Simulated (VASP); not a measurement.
Calculation: r2SCAN meta-GGA, VASP's PBE PAW potentials (set 64) (plane waves; VASP 6.6.1).

VASP ran on this input.

File POSCAR:
```
Pd
1
    0.0000000000     1.9753016674     1.9557442252
    1.9753016674     0.0000000000     1.9557442252
    1.9753016674     1.9753016674     0.0000000000
Pd
1
Direct
  0.0000000000   0.0000000000   0.0000000000
```

**KPOINTS**
```
kpoints
0
Gamma
  14 14 14
0 0 0
```

INCAR:
```
ALGO=Normal
EDIFF=1E-7
ENCUT=480
ISIF=2
ISMEAR=1
LASPH=.TRUE.
LCHARG=.FALSE.
LMAXMIX=4
LMIXTAU=.TRUE.
LREAL=.FALSE.
LWAVE=.FALSE.
METAGGA=R2SCAN
NELM=100
PREC=Accurate
SIGMA=0.1
SYSTEM=Pd
```

POTCAR, in this order: Pd (PBE.64 set). Program: vasp_std.

What VASP printed:

### OSZICAR
```
       N       E                     dE             d eps       ncg     rms          rms(c)
DAV:   1     0.185834642320E+02    0.18583E+02   -0.51596E+03  4408   0.100E+03
DAV:   2    -0.257012630922E+02   -0.44285E+02   -0.43255E+02  4629   0.194E+02
DAV:   3    -0.260823735091E+02   -0.38111E+00   -0.37589E+00  5166   0.212E+01
DAV:   4    -0.260848414041E+02   -0.24679E-02   -0.24676E-02  5534   0.150E+00
DAV:   5    -0.260848745702E+02   -0.33166E-04   -0.33165E-04  5680   0.126E-01    0.808E+00
DAV:   6    -0.227445283086E+02    0.33403E+01   -0.71342E+00  4509   0.251E+01    0.408E+00
DAV:   7    -0.229326688377E+02   -0.18814E+00   -0.84606E-01  4700   0.654E+00    0.232E+00
DAV:   8    -0.229272787071E+02    0.53901E-02   -0.22781E-02  4538   0.125E+00    0.320E-01
DAV:   9    -0.229328587508E+02   -0.55800E-02   -0.65900E-03  5073   0.720E-01    0.135E-01
DAV:  10    -0.229329619717E+02   -0.10322E-03   -0.13421E-03  5536   0.336E-01    0.516E-02
DAV:  11    -0.229330752423E+02   -0.11327E-03   -0.53083E-04  5527   0.153E-01    0.570E-02
DAV:  12    -0.229330428938E+02    0.32349E-04   -0.84558E-05  4568   0.927E-02    0.228E-02
DAV:  13    -0.229330886138E+02   -0.45720E-04   -0.80538E-05  4550   0.665E-02    0.221E-03
DAV:  14    -0.229330869162E+02    0.16976E-05   -0.37025E-06  4833   0.166E-02    0.115E-03
DAV:  15    -0.229330885088E+02   -0.15926E-05   -0.21046E-07  5012   0.439E-03    0.950E-04
DAV:  16    -0.229330864165E+02    0.20924E-05   -0.99412E-08  4543   0.430E-03    0.146E-04
DAV:  17    -0.229330868151E+02   -0.39862E-06   -0.47442E-09  2444   0.724E-04    0.861E-05
DAV:  18    -0.229330864889E+02    0.32616E-06   -0.17096E-09  2385   0.466E-04    0.408E-05
DAV:  19    -0.229330865742E+02   -0.85332E-07   -0.81991E-10  2361   0.333E-04
   1 F= -.22933087E+02 E0= -.22932663E+02  d E =-.126964E-02
```

**OUTCAR**
```
------------------------ aborting loop because EDIFF is reached ----------------------------------------
  FORCE on cell =-STRESS in cart. coord.  units (eV):
  Direction    XX          YY          ZZ          XY          YZ          ZX
  --------------------------------------------------------------------------------------
  Total       -0.3014724     -0.3014724     -0.2735935      0.0000000      0.0000000      0.0000000
  in kB      -31.6482155    -31.6482155    -28.7215233      0.0000000      0.0000000      0.0000000
  external PRESSURE =     -30.6726515 kB  Pullay stress =       0.0000000 kB
  volume of cell :       15.26
      direct lattice vectors                 reciprocal lattice vectors
     0.000000000  1.975301667  1.955744225    -0.253125894  0.253125894  0.255657153
     1.975301667  0.000000000  1.955744225     0.253125894 -0.253125894  0.255657153
     1.975301667  1.975301667  0.000000000     0.253125894  0.253125894 -0.255657153
 POSITION                                       TOTAL-FORCE (eV/Angst)
 -----------------------------------------------------------------------------------
      0.00000      0.00000      0.00000         0.000000     -0.000000      0.000000
 -----------------------------------------------------------------------------------
    total drift:                                0.000000     -0.000000      0.000000
  FREE ENERGIE OF THE ION-ELECTRON SYSTEM (eV)
  ---------------------------------------------------
  free  energy   TOTEN  =       -22.9330865742 eV

  energy  without entropy=      -22.9318169387  energy(sigma->0) =      -22.93266336
```
(Selected blocks of OUTCAR.)

The compound is Pd in the fcc structure. This cell was strained or had an atom moved on purpose.
